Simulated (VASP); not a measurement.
**CuF: single point with PBE**

Crystal: CuF.

```
CELL_PARAMETERS angstrom
3.00874 0.00000 0.00000
-1.50437 2.60564 0.00000
0.00000 0.00000 4.91325
ATOMIC_POSITIONS crystal
Cu 0.00000 0.00000 0.00000
Cu 0.33333 0.66667 0.50000
F 0.00000 0.00000 0.37500
F 0.33333 0.66667 0.87500
```

The cell was built by a generator and needn't be a form met in nature.

```json
{
 "Program": "VASP 6.6.1",
 "Task": "single point",
 "Functional": "PBE",
 "Potentials or basis": "VASP PAW PBE potentials, release 64 (Cu, F)",
 "Cutoff": "520 eV",
 "k mesh": "9 × 9 × 4",
 "Occupations": "gaussian, width 0.1 eV",
 "Spin": "collinear spin, typed start",
 "Starting moments": "[1.0, 1.0, 0.0, 0.0] μB"
}
```

```
Pressure                                              : 70.2 GPa
Largest force                                         : 0.068 eV/Å
Band gap on the k mesh                                : none (metal or under the smearing width)
Net moment                                            : 0.00 μB per cell
Valence electrons inside the program's atomic spheres : Cu 10.20; F 6.17
```

Forces on the atoms (eV/Å):
```
Cu   0.000  0.000  0.068
Cu   0.000  0.000  0.068
F    0.000  0.000 -0.068
F    0.000  0.000 -0.068
```

Stress tensor (GPa, compression positive):
```
68.70  0.00  0.00
 0.00 68.70  0.00
 0.00  0.00 73.33
```

Levels at points of the mesh, in eV from the Fermi level:
Spin up:
| k point | band 14 | band 15 | band 16 | band 17 | band 18 | band 19 | band 20 | band 21 | band 22 | band 23 |
| --- | --- | --- | --- | --- | --- | --- | --- | --- | --- | --- |
| (0.00, 0.00, 0.00) | -1.51 | -0.57 | -0.57 | -0.13 | 0.12 | 0.12 | 4.48 | 5.66 | 14.57 | 14.57 |
| (0.00, 0.00, 0.50) | -0.98 | -0.26 | -0.26 | -0.26 | -0.26 | 0.78 | 0.78 | 10.02 | 10.02 | 14.72 |
Spin down:
```tsv
k point	band 15	band 16	band 17	band 18	band 19	band 20	band 21	band 22
(0.00, 0.00, 0.00)	-0.57	-0.57	-0.13	0.12	0.12	4.48	5.66	14.57
(0.00, 0.00, 0.50)	-0.26	-0.26	-0.26	-0.26	0.78	0.78	10.02	10.02
```

Wall time 62 s on 1 thread of Intel(R) Xeon(R) Platinum 8488C (Sapphire Rapids) (shared host), peak memory 0.21 GiB.

Caveat: the pressure on the cell as given is tens of GPa; semilocal functionals often make such compounds metallic where correlation or magnetic order opens a gap, which also shifts bond lengths. With open d or f shells a metallic result of PBE can be an artefact of self-interaction; +U or a hybrid may open a gap.
